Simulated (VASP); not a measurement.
# Lattice of SrTiO3 (Tausonite) across functionals and dispersion corrections, part 2 of 3

How close do the usual functionals, with and without dispersion, come to the cell of SrTiO3 (Tausonite)? The start is a cell from a database of measured crystal structures.

VASP 6.6.1, plane waves and PAW; the level of theory is named at each step.

So far. Step 2 (Relaxation with LDA): It ends with forces that vanish by symmetry and a pressure of -0.04 GPa. The volume lies -3.3 % from that of the database's start, which holds the thermal and zero-point expansion of its experiment. LDA is known to overbind. The conventional cell has a = 3.862 Å.

## Step 3: Relaxation with PBEsol

This step: PBEsol; plane waves and PAW (Sr_sv, Ti_sv, O) (VASP 6.6.1).

PBEsol restores the gradient expansion of exchange and is tuned for the cells of solids.

The input, INCAR:

```
SYSTEM = SrTiO3
PREC = Accurate
ENCUT = 560
EDIFF = 1E-06
NELM = 100
ISMEAR = -1
SIGMA = 0.05
LREAL = .FALSE.
ALGO = Normal
GGA = PS
NBANDS = 26
LASPH = .TRUE.
LORBIT = 11
LWAVE = .FALSE.
LCHARG = .FALSE.
KPAR = 4
IBRION = 2
NSW = 60
ISIF = 3
EDIFFG = -0.01
```

The input, POSCAR:

```
SrTiO3
1.0
    3.9052800000      0.0000000000      0.0000000000
    0.0000000000      3.9052800000      0.0000000000
    0.0000000000      0.0000000000      3.9052800000
Sr Ti O
1 1 3
Direct
    0.5000000000      0.5000000000      0.5000000000
    0.0000000000      0.0000000000      0.0000000000
    0.5000000000      0.0000000000      0.0000000000
    0.0000000000      0.5000000000      0.0000000000
    0.0000000000      0.0000000000      0.5000000000
```

The input, KPOINTS:

```
Automatic mesh
0
Gamma
6 6 6
0 0 0
```

Potentials, in the order of the species: Sr_sv, Ti_sv and O (PBE family, release 64).

Run with:

```bash
$ mpirun -np 4 vasp_std
```

What it wrote:

```text
[banner, memory and clock lines left out]
running    4 mpi-ranks, on    1 nodes
 distrk:  each k-point on    1 cores,    4 groups
 distr:  one band on    1 cores,    1 groups

 POSCAR found type information on POSCAR SrTiO
 POSCAR found :  3 types and       5 ions
 [... a notice as in an earlier step ...]

 LDA part: xc-table for (Slater+PW92), standard interpolation
 POSCAR, INCAR and KPOINTS ok, starting setup
 FFT: planning ... GRIDC
 FFT: planning ... GRID_SOFT
 FFT: planning ... GRID
 WAVECAR not read
 entering main loop
       N       E                     dE             d eps       ncg     rms          rms(c)
DAV:   1     0.444966005230E+03    0.44497E+03   -0.21899E+04  1040   0.176E+03
DAV:   2    -0.116261828921E+02   -0.45659E+03   -0.44312E+03  1266   0.467E+02
DAV:   3    -0.494454184231E+02   -0.37819E+02   -0.37635E+02  1190   0.140E+02
DAV:   4    -0.516041160725E+02   -0.21587E+01   -0.21555E+01  1752   0.284E+01
DAV:   5    -0.516571404218E+02   -0.53024E-01   -0.53002E-01  1390   0.362E+00    0.268E+01
DAV:   6    -0.420878019478E+02    0.95693E+01   -0.55472E+01  1524   0.682E+01    0.158E+01
DAV:   7    -0.421027721147E+02   -0.14970E-01   -0.78252E+00  1322   0.207E+01    0.110E+01
DAV:   8    -0.421297585795E+02   -0.26986E-01   -0.20350E+00  1274   0.146E+01    0.325E+00
DAV:   9    -0.420236825216E+02    0.10608E+00   -0.50211E-01  1338   0.715E+00    0.103E+00
DAV:  10    -0.420293219146E+02   -0.56394E-02   -0.15948E-01  1272   0.253E+00    0.101E+00
DAV:  11    -0.420163532174E+02    0.12969E-01   -0.51218E-02  1580   0.208E+00    0.167E-01
DAV:  12    -0.420163020021E+02    0.51215E-04   -0.26628E-03  1280   0.472E-01    0.905E-02
DAV:  13    -0.420163126168E+02   -0.10615E-04   -0.56274E-04  1712   0.187E-01    0.477E-02
DAV:  14    -0.420163093940E+02    0.32227E-05   -0.82080E-05  1262   0.117E-01    0.231E-02
DAV:  15    -0.420163065623E+02    0.28318E-05   -0.53201E-05  1402   0.661E-02    0.192E-02
DAV:  16    -0.420163052148E+02    0.13475E-05   -0.88806E-06  1240   0.384E-02    0.281E-03
DAV:  17    -0.420163052283E+02   -0.13490E-07   -0.47711E-07   766   0.708E-03
   1 F= -.42016305E+02 E0= -.42016305E+02  d E =-.420163E+02
 curvature:   0.00 expect dE= 0.000E+00 dE for cont linesearch  0.000E+00
 trial: gam= 0.00000 g(F)=  0.000E+00 g(S)=  0.736E-02 ort = 0.000E+00 (trialstep = 0.100E+01)
 search vector abs. value=  0.736E-02
 bond charge predicted
       N       E                     dE             d eps       ncg     rms          rms(c)
DAV:   1    -0.420737214191E+02   -0.57416E-01   -0.16130E+00  1214   0.127E+01    0.220E+00
DAV:   2    -0.420233761168E+02    0.50345E-01   -0.17653E-01  1224   0.397E+00    0.765E-01
DAV:   3    -0.420150746006E+02    0.83015E-02   -0.45132E-02  1312   0.142E+00    0.290E-01
DAV:   4    -0.420156998798E+02   -0.62528E-03   -0.10630E-02  1548   0.525E-01    0.269E-01
DAV:   5    -0.420158334047E+02   -0.13352E-03   -0.66894E-04  1376   0.202E-01    0.210E-01
DAV:   6    -0.420163346525E+02   -0.50125E-03   -0.89321E-04  1374   0.166E-01    0.794E-02
DAV:   7    -0.420164414440E+02   -0.10679E-03   -0.44035E-04  1530   0.124E-01    0.217E-02
DAV:   8    -0.420164523937E+02   -0.10950E-04   -0.46318E-05  1474   0.401E-02    0.582E-03
DAV:   9    -0.420164532655E+02   -0.87181E-06   -0.58637E-06  1326   0.121E-02
   2 F= -.42016453E+02 E0= -.42016453E+02  d E =-.148037E-03
 trial-energy change:   -0.000148  1 .order   -0.000112   -0.007363    0.007140
 step:   0.5115(harm=  0.5077)  dis= 0.00000  next Energy=   -42.018193 (dE=-0.189E-02)
 bond charge predicted
       N       E                     dE             d eps       ncg     rms          rms(c)
DAV:   1    -0.420318166064E+02   -0.15364E-01   -0.38443E-01  1220   0.626E+00    0.108E+00
DAV:   2    -0.420198829136E+02    0.11934E-01   -0.42419E-02  1210   0.202E+00    0.374E-01
DAV:   3    -0.420179329822E+02    0.19499E-02   -0.11001E-02  1172   0.653E-01    0.165E-01
DAV:   4    -0.420180174811E+02   -0.84499E-04   -0.25050E-03  1470   0.248E-01    0.149E-01
DAV:   5    -0.420180785836E+02   -0.61102E-04   -0.21532E-04  1652   0.143E-01    0.113E-01
DAV:   6    -0.420181756729E+02   -0.97089E-04   -0.18475E-04  1392   0.763E-02    0.390E-02
DAV:   7    -0.420181963742E+02   -0.20701E-04   -0.81475E-05  1718   0.441E-02    0.123E-02
DAV:   8    -0.420181976775E+02   -0.13033E-05   -0.39478E-06  1178   0.150E-02    0.276E-03
DAV:   9    -0.420181974649E+02    0.21261E-06   -0.18075E-06  1094   0.730E-03
   3 F= -.42018197E+02 E0= -.42018197E+02  d E =-.189224E-02
 curvature:  -0.25 expect dE=-0.730E-12 dE for cont linesearch -0.730E-12
 trial: gam=-0.00002 g(F)=  0.123E-64 g(S)=  0.288E-11 ort = 0.146E-06 (trialstep = 0.902E+00)
 search vector abs. value=  0.100E-09
 reached required accuracy - stopping structural energy minimisation
```

Run time: 14 s. Hardware: 4 MPI ranks of Intel Xeon 6975P-C (Granite Rapids), shared host; peak memory 0.78 GiB.

OUTCAR, selected parts (step 3):

```text
The static configuration has the point symmetry O_h .

 Found     20 irreducible k-points:

   NELECT =      40.0000    total number of electrons

 E-fermi :   5.0002

 k-point     1 :       0.0000    0.0000    0.0000
  band No.  band energies     occupation
    ...
     16       2.8858      2.00000
     17       2.8858      2.00000
     18       3.7303      2.00000
     19       3.7303      2.00000
     20       3.7303      2.00000
     21       5.8979      0.00000
     22       5.8979      0.00000
     23       5.8979      0.00000
     24       8.4693      0.00000
     25       8.4693      0.00000
    ...

 k-point     2 :       0.1667    0.0000    0.0000
  band No.  band energies     occupation
    ...
     16       2.5328      2.00000
     17       2.6411      2.00000
     18       2.9563      2.00000
     19       3.5774      2.00000
     20       3.5774      2.00000
     21       5.9415      0.00000
     22       6.4962      0.00000
     23       6.4962      0.00000
     24       8.4778      0.00000
     25       9.2151      0.00000
    ...

  Total       -0.0000100     -0.0000100     -0.0000100     -0.0000000      0.0000000      0.0000000
  in kB       -0.0002702     -0.0002702     -0.0002702     -0.0000000      0.0000000      0.0000000
  external PRESSURE =      -0.0002702 kB  Pullay stress =       0.0000000 kB

  energy-cutoff  :      560.00
  volume of cell :       59.12
      direct lattice vectors                 reciprocal lattice vectors
     3.895559802 -0.000000000 -0.000000000     0.256702515 -0.000000000  0.000000000
     0.000000000  3.895559802 -0.000000000     0.000000000  0.256702515 -0.000000000
    -0.000000000  0.000000000  3.895559802     0.000000000  0.000000000  0.256702515

 POSITION                                       TOTAL-FORCE (eV/Angst)
 -----------------------------------------------------------------------------------
      1.94778      1.94778      1.94778        -0.000000     -0.000000      0.000000
      0.00000      0.00000      0.00000         0.000000      0.000000      0.000000
      1.94778     -0.00000     -0.00000         0.000000      0.000000      0.000000
      0.00000      1.94778     -0.00000         0.000000      0.000000      0.000000
     -0.00000      0.00000      1.94778         0.000000     -0.000000      0.000000
 -----------------------------------------------------------------------------------
    total drift:                                0.000000     -0.000000      0.000000

  FREE ENERGIE OF THE ION-ELECTRON SYSTEM (eV)
  ---------------------------------------------------
  free  energy   TOTEN  =       -42.0181974649 eV

  energy  without entropy=      -42.0181974631  energy(sigma->0) =      -42.01819746

 total charge
# of ion       s       p       d       tot
------------------------------------------
    1        1.997   5.762   0.208   7.967
    2        2.236   6.332   1.782  10.350
    3        1.557   3.476   0.000   5.033
    4        1.557   3.476   0.000   5.033
    5        1.557   3.476   0.000   5.033
--------------------------------------------------
tot          8.905  22.522   1.990  33.418

[... 8 parts as in an earlier step ...]

[... 5 further parts left out ...]
```

CONTCAR:

```
SrTiO3
   1.00000000000000
     3.8955598016624915   -0.0000000000000000   -0.0000000000000000
     0.0000000000000000    3.8955598016624915   -0.0000000000000000
    -0.0000000000000000    0.0000000000000000    3.8955598016624915
  Sr              Ti              O
     1     1     3
Direct
     0.5000000000000000    0.5000000000000000    0.5000000000000000
     0.0000000000000000    0.0000000000000000    0.0000000000000000
     0.5000000000000000    0.0000000000000000    0.0000000000000000
     0.0000000000000000    0.5000000000000000    0.0000000000000000
     0.0000000000000000    0.0000000000000000    0.5000000000000000
```

The PAW data sets were made with PBE, which is usual practice but a small mismatch for other functionals.

The steps of the relaxation:

| step | energy less that of the first step (eV) | largest force (eV/Å) | pressure (GPa) | volume (Å³) |
| --- | --- | --- | --- | --- |
| 1 | 0.0000 | 0.0000 | -1.36 | 59.56 |
| 2 | -0.0001 | 0.0000 | 1.33 | 58.69 |
| 3 | -0.0019 | 0.0000 | 0.00 | 59.12 |

| conventional cell, symmetrised | before | after | change |
| --- | --- | --- | --- |
| a (Å) | 3.905 | 3.896 | -0.2 % |
| b (Å) | 3.905 | 3.896 | -0.2 % |
| c (Å) | 3.905 | 3.896 | -0.2 % |
| volume (Å³/atom) | 11.91 | 11.82 | -0.7 % |

The relaxed structure:

```xyz
5
Lattice="3.8956 0.0000 0.0000 0.0000 3.8956 0.0000 0.0000 0.0000 3.8956" Properties=species:S:1:pos:R:3 pbc="T T T"
Sr    1.9478    1.9478    1.9478
Ti    0.0000    0.0000    0.0000
O     1.9478    0.0000    0.0000
O     0.0000    1.9478    0.0000
O     0.0000    0.0000    1.9478
```

Numbers from this step:

```
free energy (TOTEN)             : -42.02 eV
Fermi energy                    : 5.000 eV
pressure                        : -2.70e-5 GPa
SCF cycles over all ionic steps : 35
gap on the k-mesh               : 1.813 eV
least direct gap on the k-mesh  : 2.168 eV
```

It ends at 11.82 Å³/atom, -0.7 % from the start, with 0.00 GPa left. The conventional cell has a = 3.896 Å.

## Step 4: Relaxation with PBE

This step: PBE; plane waves and PAW (Sr_sv, Ti_sv, O) (VASP 6.6.1).

PBE, the usual starting point, adds the gradient of the density.

Edit INCAR of step 3 so:

```diff
@@ -9,3 +9,3 @@
 ALGO = Normal
-GGA = PS
+GGA = PE
 NBANDS = 26
```

POSCAR is that of step 3.

KPOINTS is that of step 3.

Run with:

```bash
$ mpirun -np 4 vasp_std
```

What it wrote:

```text
[banner, memory and clock lines left out]
running    4 mpi-ranks, on    1 nodes
[...]
LDA part: xc-table for (Slater+PW92), standard interpolation
 POSCAR, INCAR and KPOINTS ok, starting setup
[...]
entering main loop
       N       E                     dE             d eps       ncg     rms          rms(c)
DAV:   1     0.449518971452E+03    0.44952E+03   -0.21960E+04  1040   0.176E+03
DAV:   2    -0.108299958557E+02   -0.46035E+03   -0.44656E+03  1290   0.469E+02
DAV:   3    -0.481890036260E+02   -0.37359E+02   -0.37185E+02  1188   0.140E+02
DAV:   4    -0.503145807599E+02   -0.21256E+01   -0.21225E+01  1760   0.281E+01
[...]
DAV:  14    -0.400783344551E+02   -0.82170E-05   -0.13209E-04  1404   0.131E-01    0.235E-02
DAV:  15    -0.400783296838E+02    0.47713E-05   -0.59921E-05  1340   0.820E-02    0.164E-02
DAV:  16    -0.400783290025E+02    0.68132E-06   -0.85070E-06  1192   0.352E-02
   1 F= -.40078329E+02 E0= -.40078329E+02  d E =-.400783E+02
[...]
DAV:  10    -0.400832716386E+02   -0.12414E-05   -0.91415E-06  1302   0.171E-02    0.391E-03
DAV:  11    -0.400832713638E+02    0.27488E-06   -0.58209E-07   650   0.674E-03
   2 F= -.40083271E+02 E0= -.40083271E+02  d E =-.494236E-02
 trial-energy change:   -0.004942  1 .order   -0.006998   -0.095712    0.081716
 step:   0.5221(harm=  0.5394)  dis= 0.00000  next Energy=   -40.103022 (dE=-0.247E-01)
[...]
N       E                     dE             d eps       ncg     rms          rms(c)
DAV:   1    -0.402716101391E+02   -0.18834E+00   -0.46880E+00  1202   0.212E+01    0.363E+00
DAV:   2    -0.401224139176E+02    0.14920E+00   -0.51361E-01  1198   0.648E+00    0.125E+00
DAV:   3    -0.400992480178E+02    0.23166E-01   -0.12826E-01  1220   0.231E+00    0.402E-01
DAV:   4    -0.401008269138E+02   -0.15789E-02   -0.29212E-02  1490   0.853E-01    0.384E-01
[...]
DAV:   9    -0.401028237236E+02   -0.22750E-05   -0.92151E-06  1396   0.156E-02    0.862E-03
DAV:  10    -0.401028253053E+02   -0.15816E-05   -0.14556E-06   944   0.111E-02    0.342E-03
DAV:  11    -0.401028252252E+02    0.80076E-07   -0.24718E-07   630   0.373E-03
   3 F= -.40102825E+02 E0= -.40102825E+02  d E =-.244962E-01
[...]
reached required accuracy - stopping structural energy minimisation
```

Elapsed: 15 s, on 4 MPI ranks; peak memory 0.78 GiB; 55 s of CPU time.

Parts of OUTCAR (step 4):

```text
  Total        0.0006330      0.0006330      0.0006330     -0.0000000      0.0000000      0.0000000
  in kB        0.0165682      0.0165682      0.0165682     -0.0000000      0.0000000      0.0000000
  external PRESSURE =       0.0165682 kB  Pullay stress =       0.0000000 kB

 POSITION                                       TOTAL-FORCE (eV/Angst)
 -----------------------------------------------------------------------------------
      1.97053      1.97053      1.97053         0.000000      0.000000      0.000000
      0.00000      0.00000      0.00000        -0.000000     -0.000000      0.000000
      1.97053     -0.00000     -0.00000        -0.000000      0.000000      0.000000
     -0.00000      1.97053     -0.00000        -0.000000      0.000000      0.000000
      0.00000     -0.00000      1.97053        -0.000000      0.000000      0.000000
 -----------------------------------------------------------------------------------
    total drift:                                0.000000     -0.000000      0.000000

  FREE ENERGIE OF THE ION-ELECTRON SYSTEM (eV)
  ---------------------------------------------------
  free  energy   TOTEN  =       -40.1028252252 eV

  energy  without entropy=      -40.1028252231  energy(sigma->0) =      -40.10282522

[... 2 parts as in an earlier step ...]

[... 2 further parts left out ...]
[key lines of the parts left out:]
E-fermi :   4.8532
```

Relaxation path:

| step | energy less that of the first step (eV) | largest force (eV/Å) | pressure (GPa) | volume (Å³) |
| --- | --- | --- | --- | --- |
| 1 | 0.0000 | 0.0000 | 4.89 | 59.56 |
| 2 | -0.0049 | 0.0000 | -3.96 | 62.75 |
| 3 | -0.0245 | 0.0000 | 0.00 | 61.21 |

| conventional cell, symmetrised | before | after | change |
| --- | --- | --- | --- |
| a (Å) | 3.905 | 3.941 | +0.9 % |
| b (Å) | 3.905 | 3.941 | +0.9 % |
| c (Å) | 3.905 | 3.941 | +0.9 % |
| volume (Å³/atom) | 11.91 | 12.24 | +2.8 % |

The relaxed structure:

```xyz
5
Lattice="3.9411 0.0000 0.0000 0.0000 3.9411 0.0000 0.0000 0.0000 3.9411" Properties=species:S:1:pos:R:3 pbc="T T T"
Sr    1.9705    1.9705    1.9705
Ti    0.0000    0.0000    0.0000
O     1.9705    0.0000    0.0000
O     0.0000    1.9705    0.0000
O     0.0000    0.0000    1.9705
```

It ends at 12.24 Å³/atom, +2.8 % from the start, with 0.00 GPa left. The conventional cell has a = 3.941 Å.

## Step 5: Relaxation with r2SCAN

This step: r2SCAN; plane waves and PAW (Sr_sv, Ti_sv, O) (VASP 6.6.1).

r2SCAN adds the kinetic-energy density, costs more than a GGA and is run with LASPH.

Edit INCAR of step 4 so:

```diff
@@ -9,5 +9,5 @@
 ALGO = Normal
-GGA = PE
+METAGGA = R2SCAN
+LASPH = .TRUE.
 NBANDS = 26
-LASPH = .TRUE.
 LORBIT = 11
```

POSCAR is that of step 4.

KPOINTS is that of step 4.

Run with:

```bash
$ mpirun -np 4 vasp_std
```

What it wrote:

```text
[banner, memory and clock lines left out]
running    4 mpi-ranks, on    1 nodes
[...]
[... a notice as in an earlier step ...]

 LDA part: xc-table for (None), standard interpolation
 POSCAR, INCAR and KPOINTS ok, starting setup
[...]
entering main loop
       N       E                     dE             d eps       ncg     rms          rms(c)
DAV:   1     0.429716865908E+03    0.42972E+03   -0.22335E+04  1040   0.180E+03
DAV:   2    -0.433935933684E+02   -0.47311E+03   -0.45947E+03  1250   0.482E+02
DAV:   3    -0.839202383921E+02   -0.40527E+02   -0.40323E+02  1272   0.145E+02
DAV:   4    -0.861636423639E+02   -0.22434E+01   -0.22378E+01  1750   0.287E+01
[...]
DAV:  15    -0.633316527133E+02    0.83796E-06   -0.84306E-05  1226   0.702E-02    0.165E-02
DAV:  16    -0.633316501643E+02    0.25491E-05   -0.27787E-05  1490   0.423E-02    0.610E-03
DAV:  17    -0.633316497650E+02    0.39928E-06   -0.12278E-06   720   0.997E-03
   1 F= -.63331650E+02 E0= -.63331650E+02  d E =-.633316E+02
[...]
DAV:   9    -0.633313653498E+02    0.51834E-06   -0.76539E-07   710   0.514E-03
   2 F= -.63331365E+02 E0= -.63331365E+02  d E =0.284415E-03
 trial-energy change:    0.000284  1 .order    0.000154   -0.005390    0.005698
 step:   0.4685(harm=  0.4861)  dis= 0.00000  next Energy=   -63.332899 (dE=-0.125E-02)
[...]
N       E                     dE             d eps       ncg     rms          rms(c)
DAV:   1    -0.633439041007E+02   -0.12538E-01   -0.32419E-01  1198   0.581E+00    0.958E-01
DAV:   2    -0.633343715474E+02    0.95326E-02   -0.33238E-02  1222   0.178E+00    0.351E-01
DAV:   3    -0.633326703695E+02    0.17012E-02   -0.89440E-03  1300   0.693E-01    0.852E-02
DAV:   4    -0.633327263434E+02   -0.55974E-04   -0.11103E-03  1550   0.221E-01    0.548E-02
DAV:   5    -0.633328117175E+02   -0.85374E-04   -0.19100E-04  1736   0.791E-02    0.399E-02
DAV:   6    -0.633328456347E+02   -0.33917E-04   -0.46772E-05  1542   0.363E-02    0.255E-02
DAV:   7    -0.633328715028E+02   -0.25868E-04   -0.38493E-05  1546   0.462E-02    0.665E-03
DAV:   8    -0.633328721315E+02   -0.62865E-06   -0.72346E-06  1252   0.205E-02
   3 F= -.63332872E+02 E0= -.63332872E+02  d E =-.122237E-02
[...]
reached required accuracy - stopping structural energy minimisation
```

Elapsed: 49 s, on 4 MPI ranks; peak memory 0.82 GiB; 3 min of CPU time.

Parts of OUTCAR (step 5):

```text
  Total        0.0157159      0.0157159      0.0157159     -0.0000000     -0.0000000     -0.0000000
  in kB        0.4202951      0.4202951      0.4202951     -0.0000000     -0.0000000     -0.0000000
  external PRESSURE =       0.4202951 kB  Pullay stress =       0.0000000 kB

 POSITION                                       TOTAL-FORCE (eV/Angst)
 -----------------------------------------------------------------------------------
      1.95645      1.95645      1.95645         0.000000      0.000000      0.000000
      0.00000      0.00000      0.00000        -0.000000     -0.000000      0.000000
      1.95645      0.00000      0.00000        -0.000000      0.000000      0.000000
     -0.00000      1.95645     -0.00000        -0.000000      0.000000      0.000000
      0.00000     -0.00000      1.95645        -0.000000      0.000000      0.000000
 -----------------------------------------------------------------------------------
    total drift:                                0.000000     -0.000000      0.000000

  FREE ENERGIE OF THE ION-ELECTRON SYSTEM (eV)
  ---------------------------------------------------
  free  energy   TOTEN  =       -63.3328721315 eV

  energy  without entropy=      -63.3328721314  energy(sigma->0) =      -63.33287213

[... 2 parts as in an earlier step ...]

[... 2 further parts left out ...]
[key lines of the parts left out:]
E-fermi :   4.8942
```

The steps of the relaxation:

| step | energy less that of the first step (eV) | largest force (eV/Å) | pressure (GPa) | volume (Å³) |
| --- | --- | --- | --- | --- |
| 1 | 0.0000 | 0.0000 | 1.16 | 59.56 |
| 2 | 0.0003 | 0.0000 | -1.21 | 60.31 |
| 3 | -0.0012 | 0.0000 | 0.04 | 59.91 |

| conventional cell, symmetrised | before | after | change |
| --- | --- | --- | --- |
| a (Å) | 3.905 | 3.913 | +0.2 % |
| b (Å) | 3.905 | 3.913 | +0.2 % |
| c (Å) | 3.905 | 3.913 | +0.2 % |
| volume (Å³/atom) | 11.91 | 11.98 | +0.6 % |

Final coordinates:

```xyz
5
Lattice="3.9129 0.0000 0.0000 0.0000 3.9129 0.0000 0.0000 0.0000 3.9129" Properties=species:S:1:pos:R:3 pbc="T T T"
Sr    1.9564    1.9564    1.9564
Ti    0.0000    0.0000    0.0000
O     1.9564    0.0000    0.0000
O     0.0000    1.9564    0.0000
O     0.0000    0.0000    1.9564
```

It ends at 11.98 Å³/atom, +0.6 % from the start, with 0.04 GPa left. The conventional cell has a = 3.913 Å.

(Continued in part 3 of 3.)

[Lines on the potential files, build, host, timing and source positions are cut from VASP's logs without a mark.]

[Logs are printed without paths, hosts, clocks, repeated set-up lines and the standing remarks that a program may print on its own settings, such as how far it seeks lower states.]

[Hosts, paths, dates, database ids (printed as entryN), source tags and the programs' standing remarks are cut or masked in the printed files.]

[A measured line is paired with the nearest computed mode of its activity, which favours agreement.]

[In band tables of VASP the shares of atoms and orbitals are scaled to a sum of 1 inside the atoms' spheres.]
